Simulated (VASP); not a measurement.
Data:

```
Sn
1.0
    0.00000     3.26896     3.26896
    3.26896     0.00000     3.26896
    3.26896     3.26896     0.00000
Sn
2
Direct
  0.00000   0.00000   0.00000
  0.25000   0.25000   0.25000
```

Level of theory: PBEsol GGA, VASP's PBE PAW potentials (set 64) (plane waves; VASP). Run with 500 eV cut-off, 10×10×10 Γ-centred mesh, first-order Methfessel-Paxton smearing of 0.10 eV, potentials Sn_d.

Energy and stress use the plane-wave basis of the starting cell.

Problem. The ions, cell shape and volume at an external pressure of 5.0 GPa are relaxed. Give the cell that the relaxation ends in.

Solution. 
```
Sn
1.0
    0.00000     3.16663     3.16663
    3.16663     0.00000     3.16663
    3.16663     3.16663     0.00000
Sn
2
Direct
  0.00000   0.00000   0.00000
  0.25000   0.25000   0.25000
```
Space group Fd-3m (227), at a tolerance of 0.03 Å.

Problem. How do energy and volume change from the first to the last step?

Solution. The energy (σ→0) changes by +44.3 meV/atom and the volume by -9.1 %, in 3 ionic steps.

```json
[
 {"step": "1", "E(σ→0) (eV)": "-8.4625", "max force (eV/Å)": "0.000", "pressure (GPa)": "-0.02", "volume (Å³)": "69.86"},
 {"step": "2", "E(σ→0) (eV)": "-8.1842", "max force (eV/Å)": "0.000", "pressure (GPa)": "10.06", "volume (Å³)": "59.37"},
 {"step": "3", "E(σ→0) (eV)": "-8.3738", "max force (eV/Å)": "0.000", "pressure (GPa)": "4.98", "volume (Å³)": "63.51"}
]
```

The compound is Sn in the diamond structure, grey tin, stable below 13 °C at ambient pressure. This run relaxes it under an external pressure of 5 GPa, at which real tin takes the denser white (β) form, so the cell is that of a compressed metastable phase. Symmetry was kept, so distortions that lower it aren't found.
